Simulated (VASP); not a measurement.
Computed with PBE GGA with D4 dispersion, VASP's PBE PAW potentials (set 64) (plane waves; VASP).

Input for VASP

### INCAR
```
SYSTEM=SrTe
SIGMA=0.05   ! width (eV)
EDIFF=1E-6
ISMEAR=0
LWAVE=.FALSE.
LMAXMIX=4   ! l cut-off of mixed one-centre charges
GGA=PE
PREC=Accurate
ENCUT=520   ! plane-wave cut-off (eV)
NSW=60   ! most ionic steps
EDIFFG=-0.01   ! ionic stop
ALGO=Normal   ! blocked Davidson
LREAL=.FALSE.
ISIF=3
IBRION=2   ! conjugate gradients
LCHARG=.FALSE.
LASPH=.TRUE.
NELM=100   ! most electronic steps
IVDW=13   ! D4
```

POSCAR:
```
SrTe
1.0
  0.0000000000   3.3300000000   3.3300000000
  3.3300000000   0.0000000000   3.3300000000
  3.3300000000   3.3300000000   0.0000000000
Sr Te
1 1
Cart
  0.0000000000   0.0000000000   0.0000000000
  3.3300000000   3.3300000000   3.3300000000
```

**KPOINTS**
```
Automatic mesh
0
Gamma
6 6 6
0 0 0
```

POTCAR, in this order: Sr_sv Te (PBE.64 set). Program: vasp_std.

The run wrote:

**OSZICAR**
```
       N       E                     dE             d eps       ncg     rms          rms(c)
DAV:   1     0.749256707795E+02    0.74926E+02   -0.72418E+03   384   0.119E+03
DAV:   2    -0.354710824375E+01   -0.78473E+02   -0.73735E+02   460   0.205E+02
DAV:   3    -0.818279968483E+01   -0.46357E+01   -0.45908E+01   540   0.462E+01
DAV:   4    -0.834811774983E+01   -0.16532E+00   -0.16520E+00   592   0.834E+00
DAV:   5    -0.835122210274E+01   -0.31044E-02   -0.31042E-02   512   0.102E+00    0.152E+01
DAV:   6    -0.825640822701E+01    0.94814E-01   -0.18884E-01   468   0.260E+00    0.918E+00
DAV:   7    -0.826137168678E+01   -0.49635E-02   -0.21565E-01   512   0.319E+00    0.922E-01
DAV:   8    -0.826087918473E+01    0.49250E-03   -0.27114E-02   460   0.846E-01    0.296E-01
DAV:   9    -0.826111942397E+01   -0.24024E-03   -0.90858E-04   496   0.247E-01    0.101E-01
DAV:  10    -0.826130799479E+01   -0.18857E-03   -0.15277E-04   440   0.860E-02    0.261E-02
DAV:  11    -0.826133131254E+01   -0.23318E-04   -0.24996E-05   508   0.340E-02    0.238E-02
DAV:  12    -0.826133194657E+01   -0.63403E-06   -0.26201E-06   476   0.990E-03
   1 F= -.88768536E+01 E0= -.88768536E+01  d E =-.887685E+01
       N       E                     dE             d eps       ncg     rms          rms(c)
DAV:   1    -0.826800653745E+01   -0.66752E-02   -0.37058E-01   448   0.462E+00    0.882E-01
DAV:   2    -0.825718983430E+01    0.10817E-01   -0.30169E-02   508   0.143E+00    0.473E-01
DAV:   3    -0.825276059682E+01    0.44292E-02   -0.99882E-03   656   0.658E-01    0.318E-01
DAV:   4    -0.825285486002E+01   -0.94263E-04   -0.70608E-04   712   0.167E-01    0.168E-01
DAV:   5    -0.825299144463E+01   -0.13658E-03   -0.70706E-04   648   0.142E-01    0.199E-02
DAV:   6    -0.825299128875E+01    0.15589E-06   -0.11631E-05   452   0.262E-02    0.142E-02
DAV:   7    -0.825299011880E+01    0.11699E-05   -0.21313E-06   504   0.990E-03    0.437E-03
DAV:   8    -0.825298998646E+01    0.13234E-06   -0.21957E-07   284   0.361E-03
   2 F= -.88780584E+01 E0= -.88780584E+01  d E =-.120479E-02
       N       E                     dE             d eps       ncg     rms          rms(c)
DAV:   1    -0.825464032594E+01   -0.16502E-02   -0.70718E-03   444   0.640E-01    0.127E-01
DAV:   2    -0.825444056089E+01    0.19977E-03   -0.58440E-04   508   0.196E-01    0.670E-02
DAV:   3    -0.825435821849E+01    0.82342E-04   -0.16463E-04   664   0.852E-02    0.482E-02
DAV:   4    -0.825435539727E+01    0.28212E-05   -0.19784E-05   712   0.270E-02    0.261E-02
DAV:   5    -0.825435485215E+01    0.54511E-06   -0.14834E-05   640   0.208E-02    0.355E-03
DAV:   6    -0.825435483463E+01    0.17524E-07   -0.22244E-07   264   0.380E-03
   3 F= -.88780902E+01 E0= -.88780902E+01  d E =-.123657E-02
```

OUTCAR:
```
------------------------ aborting loop because EDIFF is reached ----------------------------------------
  Edisp (eV):   -0.62374
  FORCE on cell =-STRESS in cart. coord.  units (eV):
  Direction    XX          YY          ZZ          XY          YZ          ZX
  --------------------------------------------------------------------------------------
  Total      -0.00022    -0.00022    -0.00022     0.00000     0.00000    -0.00000
  in kB      -0.00478    -0.00478    -0.00478     0.00000     0.00000    -0.00000
  external pressure =       -0.00 kB  Pullay stress =        0.00 kB
  volume of cell :       72.94
      direct lattice vectors                 reciprocal lattice vectors
     0.000000000  3.316309664  3.316309664    -0.150769998  0.150769998  0.150769998
     3.316309664  0.000000000  3.316309664     0.150769998 -0.150769998  0.150769998
     3.316309664  3.316309664  0.000000000     0.150769998  0.150769998 -0.150769998
 POSITION                                       TOTAL-FORCE (eV/Angst)
 -----------------------------------------------------------------------------------
      0.00000      0.00000      0.00000         0.000000      0.000000     -0.000000
      3.31631      3.31631      3.31631         0.000000      0.000000      0.000000
 -----------------------------------------------------------------------------------
    total drift:                                0.000000      0.000000      0.000000
  FREE ENERGIE OF THE ION-ELECTRON SYSTEM (eV)
  ---------------------------------------------------
  free  energy   TOTEN  =        -8.8780902146 eV

  energy  without entropy=       -8.8780902146  energy(sigma->0) =       -8.87809021

 reached required accuracy - stopping structural energy minimisation
```
(Selected blocks of OUTCAR.)

File CONTCAR:
```
SrTe
   1.00000000000000
     0.0000000000000000    3.3163096635143403    3.3163096635143403
     3.3163096635143403    0.0000000000000000    3.3163096635143403
     3.3163096635143403    3.3163096635143403    0.0000000000000000
  Sr              Te
     1     1
Direct
     0.0000000000000000    0.0000000000000000    0.0000000000000000
     0.5000000000000000    0.5000000000000000    0.5000000000000000
```

The compound is SrTe in the rock salt structure. This run relaxes it. Symmetry was kept, so distortions that lower it aren't found.
